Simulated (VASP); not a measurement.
A convergence study with VASP on KZnF$_{3}$ (cubic perovskite): a few settings are varied, all else stays as given below, so the limit is that of these other settings. The cell's lengths are 1 % over those of the tabulated start and one atom is moved, so it is off equilibrium.

```
CELL_PARAMETERS angstrom
      4.09050     0.00000     0.00000
      0.00000     4.09050     0.00000
      0.00000     0.00000     4.09050
ATOMIC_POSITIONS crystal
  K  0.00000 0.00000 0.00000
  Zn 0.50000 0.50000 0.50000
  F  0.50000 0.00000 0.50000
  F  0.00000 0.50000 0.50000
  F  0.51482 0.50000 0.00000
```

The numbers are results of PBE GGA, VASP's PBE PAW potentials (set 64) (plane waves; VASP), not measurements. The last row used: ADDGRID = .TRUE., 600 eV cut-off, 6×6×6 Γ-centred mesh, Gaussian smearing of 0.050 eV, potentials K_sv Zn F.

Gaps are read on the run's mesh, which can miss a band edge.

```json
[
 {"setting": "ADDGRID = unset, ENCUT = 300, PREC = Low", "E (eV/atom)": "?", "pressure (GPa)": "?", "largest force (eV/Å)": "?", "gap on the mesh (eV)": "3.735", "plane waves": "840"},
 {"setting": "ADDGRID = unset, ENCUT = 300, PREC = Normal", "E (eV/atom)": "-4.1507", "pressure (GPa)": "-54.36", "largest force (eV/Å)": "0.106", "gap on the mesh (eV)": "3.735", "plane waves": "840"},
 {"setting": "ADDGRID = .TRUE., ENCUT = 300, PREC = Normal", "E (eV/atom)": "-4.1505", "pressure (GPa)": "-54.38", "largest force (eV/Å)": "0.107", "gap on the mesh (eV)": "3.734", "plane waves": "840"},
 {"setting": "ADDGRID = .TRUE., ENCUT = 300, PREC = Accurate", "E (eV/atom)": "-4.1436", "pressure (GPa)": "-54.51", "largest force (eV/Å)": "0.084", "gap on the mesh (eV)": "3.736", "plane waves": "840"},
 {"setting": "ADDGRID = unset, ENCUT = 400, PREC = Low", "E (eV/atom)": "-4.0798", "pressure (GPa)": "-5.24", "largest force (eV/Å)": "0.120", "gap on the mesh (eV)": "3.730", "plane waves": "1261"},
 {"setting": "ADDGRID = unset, ENCUT = 400, PREC = Normal", "E (eV/atom)": "-4.0768", "pressure (GPa)": "-5.49", "largest force (eV/Å)": "0.120", "gap on the mesh (eV)": "3.727", "plane waves": "1261"},
 {"setting": "ADDGRID = .TRUE., ENCUT = 400, PREC = Normal", "E (eV/atom)": "-4.0767", "pressure (GPa)": "-5.47", "largest force (eV/Å)": "0.120", "gap on the mesh (eV)": "3.727", "plane waves": "1261"},
 {"setting": "ADDGRID = .TRUE., ENCUT = 400, PREC = Accurate", "E (eV/atom)": "?", "pressure (GPa)": "?", "largest force (eV/Å)": "?", "gap on the mesh (eV)": "?", "plane waves": "1261"},
 {"setting": "ADDGRID = unset, ENCUT = 500, PREC = Low", "E (eV/atom)": "-4.0662", "pressure (GPa)": "2.37", "largest force (eV/Å)": "0.122", "gap on the mesh (eV)": "3.719", "plane waves": "1755"},
 {"setting": "ADDGRID = unset, ENCUT = 500, PREC = Normal", "E (eV/atom)": "-4.0621", "pressure (GPa)": "2.19", "largest force (eV/Å)": "0.114", "gap on the mesh (eV)": "3.717", "plane waves": "1755"},
 {"setting": "ADDGRID = .TRUE., ENCUT = 500, PREC = Normal", "E (eV/atom)": "-4.0620", "pressure (GPa)": "2.18", "largest force (eV/Å)": "0.114", "gap on the mesh (eV)": "3.717", "plane waves": "1755"},
 {"setting": "ADDGRID = .TRUE., ENCUT = 500, PREC = Accurate", "E (eV/atom)": "-4.0620", "pressure (GPa)": "2.18", "largest force (eV/Å)": "0.114", "gap on the mesh (eV)": "3.717", "plane waves": "1755"},
 {"setting": "ADDGRID = unset, ENCUT = 600, PREC = Low", "E (eV/atom)": "-4.0645", "pressure (GPa)": "2.37", "largest force (eV/Å)": "0.113", "gap on the mesh (eV)": "3.717", "plane waves": "2301"},
 {"setting": "ADDGRID = unset, ENCUT = 600, PREC = Normal", "E (eV/atom)": "-4.0632", "pressure (GPa)": "2.23", "largest force (eV/Å)": "0.114", "gap on the mesh (eV)": "3.718", "plane waves": "2301"},
 {"setting": "ADDGRID = .TRUE., ENCUT = 600, PREC = Normal", "E (eV/atom)": "-4.0633", "pressure (GPa)": "2.24", "largest force (eV/Å)": "0.114", "gap on the mesh (eV)": "3.718", "plane waves": "2301"},
 {"setting": "ADDGRID = .TRUE., ENCUT = 600, PREC = Accurate", "E (eV/atom)": "-4.0633", "pressure (GPa)": "2.24", "largest force (eV/Å)": "0.114", "gap on the mesh (eV)": "3.718", "plane waves": "2301"}
]
```

Q: What belongs in the gaps?

A: 
- ADDGRID = .TRUE., ENCUT = 400, PREC = Accurate, E (eV/atom): -4.0731
- ADDGRID = .TRUE., ENCUT = 400, PREC = Accurate, pressure (GPa): -5.66
- ADDGRID = .TRUE., ENCUT = 400, PREC = Accurate, largest force (eV/Å): 0.115
- ADDGRID = .TRUE., ENCUT = 400, PREC = Accurate, gap on the mesh (eV): 3.728
- ADDGRID = unset, ENCUT = 300, PREC = Low, E (eV/atom): -4.1549
- ADDGRID = unset, ENCUT = 300, PREC = Low, pressure (GPa): -54.29
- ADDGRID = unset, ENCUT = 300, PREC = Low, largest force (eV/Å): 0.131

Left out are rungs that failed or repeat a setting and relaxations that didn't move; long series are thinned to 24 rows.

The compound is KZnF3 in the cubic perovskite structure. The cell was not relaxed at this level, it is distorted from the ideal structure.
